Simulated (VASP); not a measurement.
# From one sheet to two: 1T-HfS2 monolayer, part 5 of 9

Aim: relax 1T-HfS2 monolayer, place its levels against the vacuum, then find how two sheets stack and bind.

VASP 6.6.1, plane waves and PAW; the level of theory is named at each step.

So far. Step 6 (The slab in a field, field 0.1): Energy at zero smearing: -65.99148 eV.

### Step 7. With spin-orbit coupling

This step: r2SCAN with rVV10, spin-orbit coupling; plane waves and PAW (Hf, S) (VASP 6.6.1).

For heavy elements spin-orbit coupling shifts the highest filled levels.

Contents of INCAR:

```
SYSTEM = HfS2
PREC = Normal
ENCUT = 350
EDIFF = 1E-06
NELM = 120
ISMEAR = 0
SIGMA = 0.03
LREAL = .FALSE.
ALGO = Normal
METAGGA = R2SCAN
LUSE_VDW = .TRUE.
IVDW_NL = 2
BPARAM = 11.95
CPARAM = 0.0093
LASPH = .TRUE.
LNONCOLLINEAR = .TRUE.
MAGMOM = 0 0 0 0 0 0 0 0 0
NBANDS = 28
GGA_COMPAT = .FALSE.
LSORBIT = .TRUE.
LMAXMIX = 4
LWAVE = .FALSE.
LCHARG = .FALSE.
KPAR = 4
IDIPOL = 3
LDIPOL = .TRUE.
DIPOL = 0.5 0.5 0.5
```

Contents of POSCAR:

```
HfS2
1.0
    3.6158916081      0.0000000000      0.0000000000
   -1.8079458040      3.1314539899      0.0000000000
    0.0000000000      0.0000000000     22.0000000000
Hf S
1 2
Direct
    0.0000000000      0.0000000000      0.5000000000
    0.3333333333      0.6666666667      0.4348239514
    0.6666666667      0.3333333333      0.5651760486
```

Contents of KPOINTS:

```
Automatic mesh
0
Gamma
12 12 1
0 0 0
```

Contents of KPOINTS_OPT:

```
Line mode
14
Line-mode
Reciprocal
  0.00000000   0.00000000   0.00000000 GAMMA
  0.50000000   0.00000000   0.00000000 M

  0.50000000   0.00000000   0.00000000 M
  0.33333333   0.33333333   0.00000000 K

  0.33333333   0.33333333   0.00000000 K
  0.00000000   0.00000000   0.00000000 GAMMA
```

PAW data sets: Hf and S (PBE family, release 64).

Launch:

```
$ mpirun -np 4 vasp_ncl
```

What it wrote:

```text
[... set-up lines as in an earlier step ...]
 entering main loop
       N       E                     dE             d eps       ncg     rms          rms(c)
Total rVV10 correction in eV:      0.5298985    21.8906531
Total rVV10 correction in eV:      0.5298985    21.8906531
Total rVV10 correction in eV:      0.5298985    21.8906531
Total rVV10 correction in eV:      0.5298985    21.8906531
DAV:   1     0.539766775838E+02    0.53977E+02   -0.41164E+03  1080   0.597E+02
DAV:   2    -0.532281569899E+02   -0.10720E+03   -0.10131E+03  1648   0.147E+02
DAV:   3    -0.689477328593E+02   -0.15720E+02   -0.15572E+02  1376   0.643E+01
DAV:   4    -0.693986525510E+02   -0.45092E+00   -0.44842E+00  1452   0.132E+01
DAV:   5    -0.694129482347E+02   -0.14296E-01   -0.14285E-01  1512   0.228E+00    0.151E+01
Total rVV10 correction in eV:      0.5399990    21.8916492
Total rVV10 correction in eV:      0.5399990    21.8916492
Total rVV10 correction in eV:      0.5399990    21.8916492
Total rVV10 correction in eV:      0.5399990    21.8916492
DAV:   6    -0.660869449762E+02    0.33260E+01   -0.32694E+00  1336   0.106E+01    0.104E+01
Total rVV10 correction in eV:      0.5418359    21.8917386
Total rVV10 correction in eV:      0.5418359    21.8917386
Total rVV10 correction in eV:      0.5418359    21.8917386
Total rVV10 correction in eV:      0.5418359    21.8917386
DAV:   7    -0.660524589369E+02    0.34486E-01   -0.55752E-01  1476   0.454E+00    0.281E+00
Total rVV10 correction in eV:      0.5430060    21.8920411
Total rVV10 correction in eV:      0.5430060    21.8920411
Total rVV10 correction in eV:      0.5430060    21.8920411
Total rVV10 correction in eV:      0.5430060    21.8920411
DAV:   8    -0.660621098036E+02   -0.96509E-02   -0.68242E-02  1452   0.147E+00    0.144E+00
Total rVV10 correction in eV:      0.5441953    21.8921284
Total rVV10 correction in eV:      0.5441953    21.8921284
Total rVV10 correction in eV:      0.5441953    21.8921284
Total rVV10 correction in eV:      0.5441953    21.8921284
DAV:   9    -0.660633017503E+02   -0.11919E-02   -0.28446E-03  1616   0.352E-01    0.715E-01
Total rVV10 correction in eV:      0.5449834    21.8921542
Total rVV10 correction in eV:      0.5449834    21.8921542
Total rVV10 correction in eV:      0.5449834    21.8921542
Total rVV10 correction in eV:      0.5449834    21.8921542
DAV:  10    -0.660637764360E+02   -0.47469E-03   -0.41448E-04  1580   0.141E-01    0.373E-01
Total rVV10 correction in eV:      0.5458465    21.8921357
Total rVV10 correction in eV:      0.5458465    21.8921357
Total rVV10 correction in eV:      0.5458465    21.8921357
Total rVV10 correction in eV:      0.5458465    21.8921357
DAV:  11    -0.660642002682E+02   -0.42383E-03   -0.24621E-04  1428   0.991E-02    0.155E-01
Total rVV10 correction in eV:      0.5470026    21.8920456
Total rVV10 correction in eV:      0.5470026    21.8920456
Total rVV10 correction in eV:      0.5470026    21.8920456
Total rVV10 correction in eV:      0.5470026    21.8920456
DAV:  12    -0.660647020482E+02   -0.50178E-03   -0.30884E-04  1300   0.110E-01    0.440E-02
Total rVV10 correction in eV:      0.5476220    21.8918489
Total rVV10 correction in eV:      0.5476220    21.8918489
Total rVV10 correction in eV:      0.5476220    21.8918489
Total rVV10 correction in eV:      0.5476220    21.8918489
DAV:  13    -0.660650803525E+02   -0.37830E-03   -0.95318E-05  1432   0.529E-02    0.407E-02
Total rVV10 correction in eV:      0.5484244    21.8915257
Total rVV10 correction in eV:      0.5484244    21.8915257
Total rVV10 correction in eV:      0.5484244    21.8915257
Total rVV10 correction in eV:      0.5484244    21.8915257
DAV:  14    -0.660659498721E+02   -0.86952E-03   -0.17807E-04  1388   0.736E-02    0.966E-03
Total rVV10 correction in eV:      0.5487624    21.8912442
Total rVV10 correction in eV:      0.5487624    21.8912442
Total rVV10 correction in eV:      0.5487624    21.8912442
Total rVV10 correction in eV:      0.5487624    21.8912442
DAV:  15    -0.660665800484E+02   -0.63018E-03   -0.11641E-04  1400   0.587E-02    0.237E-02
Total rVV10 correction in eV:      0.5487491    21.8910532
Total rVV10 correction in eV:      0.5487491    21.8910532
Total rVV10 correction in eV:      0.5487491    21.8910532
Total rVV10 correction in eV:      0.5487491    21.8910532
DAV:  16    -0.660668595846E+02   -0.27954E-03   -0.34977E-05  1452   0.493E-02    0.171E-02
Total rVV10 correction in eV:      0.5486729    21.8908763
Total rVV10 correction in eV:      0.5486729    21.8908763
Total rVV10 correction in eV:      0.5486729    21.8908763
Total rVV10 correction in eV:      0.5486729    21.8908763
DAV:  17    -0.660670434473E+02   -0.18386E-03   -0.20619E-05  1396   0.449E-02    0.530E-03
Total rVV10 correction in eV:      0.5486148    21.8907543
Total rVV10 correction in eV:      0.5486148    21.8907543
Total rVV10 correction in eV:      0.5486148    21.8907543
Total rVV10 correction in eV:      0.5486148    21.8907543
DAV:  18    -0.660671222589E+02   -0.78812E-04   -0.24240E-05  1400   0.572E-02    0.369E-03
Total rVV10 correction in eV:      0.5485882    21.8906975
Total rVV10 correction in eV:      0.5485882    21.8906975
Total rVV10 correction in eV:      0.5485882    21.8906975
Total rVV10 correction in eV:      0.5485882    21.8906975
DAV:  19    -0.660671518260E+02   -0.29567E-04   -0.40491E-05  1268   0.622E-02    0.441E-03
Total rVV10 correction in eV:      0.5485783    21.8906768
Total rVV10 correction in eV:      0.5485783    21.8906768
Total rVV10 correction in eV:      0.5485783    21.8906768
Total rVV10 correction in eV:      0.5485783    21.8906768
DAV:  20    -0.660671641302E+02   -0.12304E-04   -0.33953E-05  1192   0.602E-02    0.356E-03
Total rVV10 correction in eV:      0.5485680    21.8906582
Total rVV10 correction in eV:      0.5485680    21.8906582
Total rVV10 correction in eV:      0.5485680    21.8906582
Total rVV10 correction in eV:      0.5485680    21.8906582
DAV:  21    -0.660671715609E+02   -0.74307E-05   -0.24849E-05  1228   0.606E-02    0.176E-03
Total rVV10 correction in eV:      0.5485644    21.8906540
Total rVV10 correction in eV:      0.5485644    21.8906540
Total rVV10 correction in eV:      0.5485644    21.8906540
Total rVV10 correction in eV:      0.5485644    21.8906540
DAV:  22    -0.660671820175E+02   -0.10457E-04   -0.37677E-05  1152   0.746E-02    0.977E-04
Total rVV10 correction in eV:      0.5485640    21.8906535
Total rVV10 correction in eV:      0.5485640    21.8906535
Total rVV10 correction in eV:      0.5485640    21.8906535
Total rVV10 correction in eV:      0.5485640    21.8906535
DAV:  23    -0.660671915356E+02   -0.95181E-05   -0.37211E-05  1140   0.728E-02    0.109E-03
[...]
Total rVV10 correction in eV:      0.5485650    21.8906979
Total rVV10 correction in eV:      0.5485650    21.8906979
DAV:  32    -0.660674012906E+02   -0.38525E-04   -0.68927E-05  1160   0.895E-02    0.899E-03
Total rVV10 correction in eV:      0.5485651    21.8907021
Total rVV10 correction in eV:      0.5485651    21.8907021
Total rVV10 correction in eV:      0.5485651    21.8907021
Total rVV10 correction in eV:      0.5485651    21.8907021
DAV:  33    -0.660674253215E+02   -0.24031E-04   -0.29272E-05  1184   0.578E-02    0.934E-03
Total rVV10 correction in eV:      0.5485652    21.8907038
Total rVV10 correction in eV:      0.5485652    21.8907038
Total rVV10 correction in eV:      0.5485652    21.8907038
Total rVV10 correction in eV:      0.5485652    21.8907038
DAV:  34    -0.660674356135E+02   -0.10292E-04   -0.13286E-05  1248   0.383E-02    0.957E-03
Total rVV10 correction in eV:      0.5485652    21.8907040
Total rVV10 correction in eV:      0.5485652    21.8907040
Total rVV10 correction in eV:      0.5485652    21.8907040
Total rVV10 correction in eV:      0.5485652    21.8907040
DAV:  35    -0.660674485111E+02   -0.12898E-04   -0.88540E-06  1144   0.283E-02    0.976E-03
Total rVV10 correction in eV:      0.5485655    21.8907041
Total rVV10 correction in eV:      0.5485655    21.8907041
Total rVV10 correction in eV:      0.5485655    21.8907041
Total rVV10 correction in eV:      0.5485655    21.8907041
DAV:  36    -0.660674459340E+02    0.25771E-05   -0.10397E-05  1072   0.356E-02    0.988E-03
Total rVV10 correction in eV:      0.5485654    21.8907035
Total rVV10 correction in eV:      0.5485654    21.8907035
Total rVV10 correction in eV:      0.5485654    21.8907035
Total rVV10 correction in eV:      0.5485654    21.8907035
DAV:  37    -0.660674602655E+02   -0.14331E-04   -0.72991E-06  1072   0.262E-02    0.100E-02
Total rVV10 correction in eV:      0.5485655    21.8907038
Total rVV10 correction in eV:      0.5485655    21.8907038
Total rVV10 correction in eV:      0.5485655    21.8907038
Total rVV10 correction in eV:      0.5485655    21.8907038
DAV:  38    -0.660674555362E+02    0.47293E-05   -0.96770E-06  1064   0.311E-02    0.102E-02
Total rVV10 correction in eV:      0.5485655    21.8907039
Total rVV10 correction in eV:      0.5485655    21.8907039
Total rVV10 correction in eV:      0.5485655    21.8907039
Total rVV10 correction in eV:      0.5485655    21.8907039
DAV:  39    -0.660674508111E+02    0.47251E-05   -0.49632E-06  1072   0.232E-02    0.102E-02
Total rVV10 correction in eV:      0.5485655    21.8907044
Total rVV10 correction in eV:      0.5485655    21.8907044
Total rVV10 correction in eV:      0.5485655    21.8907044
Total rVV10 correction in eV:      0.5485655    21.8907044
DAV:  40    -0.660674458437E+02    0.49675E-05   -0.54013E-06  1224   0.269E-02    0.103E-02
Total rVV10 correction in eV:      0.5485656    21.8907041
Total rVV10 correction in eV:      0.5485656    21.8907041
Total rVV10 correction in eV:      0.5485656    21.8907041
Total rVV10 correction in eV:      0.5485656    21.8907041
DAV:  41    -0.660674514062E+02   -0.55625E-05   -0.40125E-06  1064   0.223E-02    0.104E-02
Total rVV10 correction in eV:      0.5485656    21.8907042
Total rVV10 correction in eV:      0.5485656    21.8907042
Total rVV10 correction in eV:      0.5485656    21.8907042
Total rVV10 correction in eV:      0.5485656    21.8907042
DAV:  42    -0.660674482292E+02    0.31770E-05   -0.22543E-06  1028   0.175E-02    0.104E-02
Total rVV10 correction in eV:      0.5485656    21.8907038
Total rVV10 correction in eV:      0.5485656    21.8907038
Total rVV10 correction in eV:      0.5485656    21.8907038
Total rVV10 correction in eV:      0.5485656    21.8907038
DAV:  43    -0.660674504356E+02   -0.22064E-05   -0.15985E-06  1000   0.136E-02    0.104E-02
Total rVV10 correction in eV:      0.5485656    21.8907036
Total rVV10 correction in eV:      0.5485656    21.8907036
Total rVV10 correction in eV:      0.5485656    21.8907036
Total rVV10 correction in eV:      0.5485656    21.8907036
DAV:  44    -0.660674447544E+02    0.56813E-05   -0.10557E-06   972   0.124E-02    0.104E-02
Total rVV10 correction in eV:      0.5485655    21.8907033
Total rVV10 correction in eV:      0.5485655    21.8907033
Total rVV10 correction in eV:      0.5485655    21.8907033
Total rVV10 correction in eV:      0.5485655    21.8907033
DAV:  45    -0.660674413071E+02    0.34473E-05   -0.83895E-07   960   0.104E-02    0.104E-02
Total rVV10 correction in eV:      0.5485655    21.8907030
Total rVV10 correction in eV:      0.5485655    21.8907030
Total rVV10 correction in eV:      0.5485655    21.8907030
Total rVV10 correction in eV:      0.5485655    21.8907030
DAV:  46    -0.660674396110E+02    0.16961E-05   -0.91780E-07  1072   0.114E-02    0.104E-02
Total rVV10 correction in eV:      0.5485656    21.8907030
Total rVV10 correction in eV:      0.5485656    21.8907030
Total rVV10 correction in eV:      0.5485656    21.8907030
Total rVV10 correction in eV:      0.5485656    21.8907030
DAV:  47    -0.660674361878E+02    0.34232E-05   -0.14262E-06   980   0.143E-02    0.103E-02
Total rVV10 correction in eV:      0.5485657    21.8907027
Total rVV10 correction in eV:      0.5485657    21.8907027
Total rVV10 correction in eV:      0.5485657    21.8907027
Total rVV10 correction in eV:      0.5485657    21.8907027
DAV:  48    -0.660674526210E+02   -0.16433E-04   -0.23654E-06  1016   0.164E-02    0.104E-02
Total rVV10 correction in eV:      0.5485658    21.8907033
Total rVV10 correction in eV:      0.5485658    21.8907033
Total rVV10 correction in eV:      0.5485658    21.8907033
Total rVV10 correction in eV:      0.5485658    21.8907033
DAV:  49    -0.660674686585E+02   -0.16037E-04   -0.24026E-06  1024   0.160E-02    0.104E-02
Total rVV10 correction in eV:      0.5485659    21.8907035
Total rVV10 correction in eV:      0.5485659    21.8907035
Total rVV10 correction in eV:      0.5485659    21.8907035
Total rVV10 correction in eV:      0.5485659    21.8907035
DAV:  50    -0.660674745936E+02   -0.59351E-05   -0.15053E-06   976   0.128E-02    0.105E-02
Total rVV10 correction in eV:      0.5485659    21.8907038
Total rVV10 correction in eV:      0.5485659    21.8907038
Total rVV10 correction in eV:      0.5485659    21.8907038
Total rVV10 correction in eV:      0.5485659    21.8907038
DAV:  51    -0.660674745961E+02   -0.25332E-08   -0.59390E-06  1064   0.290E-02
Total rVV10 correction in eV:      0.5485667    21.8906565
Total rVV10 correction in eV:      0.5485667    21.8906565
Total rVV10 correction in eV:      0.5485667    21.8906565
Total rVV10 correction in eV:      0.5485667    21.8906565
Total rVV10 correction in eV:      0.5485659    21.8907040
Total rVV10 correction in eV:      0.5485659    21.8907040
Total rVV10 correction in eV:      0.5485659    21.8907040
Total rVV10 correction in eV:      0.5485659    21.8907040
   1 F= -.66067475E+02 E0= -.66067475E+02  d E =-.295274E-22  mag=    -0.0000     0.0000    -0.0000
 Start KPOINTS_OPT (optional k-point list driver)
k-point batch [1-19\42]
       N       E                     dE             ncg
DAV:   1    -0.508837511700E+03   -0.52643E+04     1096
DAV:   2    -0.241706343428E+04   -0.19082E+04     1620
DAV:   3    -0.269315574347E+04   -0.27609E+03     1464
DAV:   4    -0.270024787532E+04   -0.70921E+01     1468
DAV:   5    -0.270045309398E+04   -0.20522E+00     1672
DAV:   6    -0.270045674668E+04   -0.36527E-02     1568
DAV:   7    -0.270045690014E+04   -0.15346E-03     1712
DAV:   8    -0.270045690153E+04   -0.13829E-05     1280
DAV:   9    -0.270045690162E+04   -0.98702E-07     1192
[...]
k-point batch [39-42\42]
       N       E                     dE             ncg
DAV:   1     0.538321775213E+04   -0.15655E+03      232
DAV:   2     0.500092223246E+04   -0.38230E+03      336
DAV:   3     0.493820104619E+04   -0.62721E+02      284
DAV:   4     0.493636128108E+04   -0.18398E+01      360
DAV:   5     0.493631288793E+04   -0.48393E-01      328
DAV:   6     0.493631071716E+04   -0.21708E-02      368
DAV:   7     0.493631069364E+04   -0.23517E-04      336
DAV:   8     0.493631069267E+04   -0.96781E-06      308
```

Run time: 12 min. Hardware: 4 MPI ranks of Intel Xeon Platinum 8488C (Sapphire Rapids), shared host; peak memory 2.7 GiB.

From OUTCAR (step 7):

```text
   k-points           NKPTS =     19   k-points in BZ     NKDIM =     19   number of bands    NBANDS=     28

   NELECT =      16.0000    total number of electrons

 E-fermi :  -3.8166

 k-point     1 :       0.0000    0.0000    0.0000
  band No.  band energies     occupation
    ...
     12      -4.9943      1.00000
     13      -4.1508      1.00000
     14      -4.1508      1.00000
     15      -4.0130      1.00000
     16      -4.0129      1.00000
     17      -1.7426      0.00000
     18      -1.7426      0.00000
     19      -1.7069      0.00000
     20      -1.7069      0.00000
     21      -0.8082      0.00000
    ...

  Total       -0.0208147     -0.0208147     -0.0253397     -0.0000000     -0.0000000      0.0000000
  in kB       -0.1338741     -0.1338741     -0.1629779     -0.0000000     -0.0000000      0.0000000
  external PRESSURE =      -0.1435753 kB  Pullay stress =       0.0000000 kB

 POSITION                                       TOTAL-FORCE (eV/Angst)
 -----------------------------------------------------------------------------------
      0.00000      0.00000     11.00000         0.000000      0.000000      0.000000
     -0.00000      2.08764      9.56613        -0.000000      0.000000     -0.002215
      1.80795      1.04382     12.43387         0.000000      0.000000      0.002215
 -----------------------------------------------------------------------------------
    total drift:                                0.000000      0.000000     -0.000000

  FREE ENERGIE OF THE ION-ELECTRON SYSTEM (eV)
  ---------------------------------------------------
  free  energy   TOTEN  =       -66.0674745961 eV

  energy  without entropy=      -66.0674745961  energy(sigma->0) =      -66.06747460

 vacuum level on the upper side and lower side of the slab         2.667         2.667

 Spin-Orbit-Coupling matrix elements
 Ion:    1  E_soc:     -0.1513146
 Ion:    2  E_soc:     -0.0029198
 Ion:    3  E_soc:     -0.0029198

[... 8 parts as in an earlier step ...]

[... 8 further parts left out ...]
```

Numbers from this step:

- electronic cycles: 51
- free energy (TOTEN): -66.0675 eV
- Fermi energy: -3.817 eV
- least gap on mesh and path: 1.522 eV
- least direct gap on mesh and path: 2.270 eV
- dipole moment: 0, 0, 0 e·Å

On-site spin-orbit energy by atom:

| atom | on-site spin-orbit energy (eV) |
| --- | --- |
| Hf1 | -0.151 |
| S2 | -0.003 |
| S3 | -0.003 |

Electronic bands along the path, in eV, zero at the valence-band top; v1 is the highest filled band, c1 the lowest empty one:

| point | v4 | v3 | v2 | v1 | c1 | c2 | c3 | c4 |
| --- | --- | --- | --- | --- | --- | --- | --- | --- |
| Γ | -0.14 | -0.14 | 0.00 | 0.00 | 2.27 | 2.27 | 2.31 | 2.31 |
| 0.54 of the way | -1.06 | -1.06 | -0.65 | -0.64 | 1.88 | 1.88 | 3.72 | 3.72 |
| M | -1.45 | -1.44 | -1.14 | -1.14 | 1.52 | 1.52 | 4.34 | 4.34 |
| 0.54 of the way | -2.06 | -2.06 | -1.49 | -1.49 | 2.44 | 2.45 | 4.08 | 4.08 |
| K | -1.99 | -1.99 | -1.88 | -1.88 | 3.07 | 3.07 | 3.85 | 3.86 |
| 0.54 of the way | -1.52 | -1.52 | -0.57 | -0.56 | 2.66 | 2.66 | 2.90 | 2.90 |
| Γ | -0.14 | -0.14 | 0.00 | 0.00 | 2.27 | 2.27 | 2.31 | 2.31 |

On this path the gap is indirect, 1.52 eV, with the valence top at Γ and the conduction bottom at M. The least direct gap is 2.27 eV.

(Continued in part 6 of 9.)

[Lines on the potential files, build, host, timing and source positions are cut from VASP's logs without a mark.]

[Logs are printed without paths, hosts, clocks, repeated set-up lines and the standing remarks that a program may print on its own settings, such as how far it seeks lower states.]

[Hosts, paths, dates, database ids (printed as entryN), source tags and the programs' standing remarks are cut or masked in the printed files.]

[Runs that stopped without an error message from VASP are left out.]

[In band tables of VASP the shares of atoms and orbitals are scaled to a sum of 1 inside the atoms' spheres.]
